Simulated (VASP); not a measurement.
```xyz
1
Lattice="0.0000 1.9115 1.9115 1.9115 0.0000 1.9115 1.9115 1.9115 0.0000" Properties=species:S:1:pos:R:3 pbc="T T T"
Rh     0.0000     0.0000     0.0000
```

The numbers are results of PBE GGA, VASP's PBE PAW potentials (set 64) (plane waves; VASP), not measurements. Numerical set-up: 480 eV cut-off, 16×16×16 Γ-centred mesh, first-order Methfessel-Paxton smearing of 0.10 eV, potentials Rh_pv.

Each row applies one change to this cell, which was relaxed at other settings and keeps the small stress of the first row; at a fixed cut-off the stress holds a Pulay part, so it need not integrate to ΔE exactly. Stress is in GPa, positive when the cell is compressed.

```
change                                    ΔE (meV/atom)    σxx    σyy    σzz  largest shear component, with its sign (GPa)  largest force (eV/Å)
----------------------------------------  -------------  -----  -----  -----  --------------------------------------------  --------------------
none                                                0.0   1.49   1.49   1.49                                          0.00                 0.000
biaxial strain of +0.5 % in the yz plane           -0.1  -0.35  -1.46  -1.46                                          0.00                 0.000
biaxial strain of -4.0 % in the xz plane          107.5  32.41  20.46  32.41                                          0.00                 0.000
isotropic strain of -2.0 %                         53.2  20.24  20.24  20.24                                          0.00                 0.000
```

Failed runs are left out, and for metals the shear rows, which the mesh's noise covers.

The compound is Rh in the fcc structure.
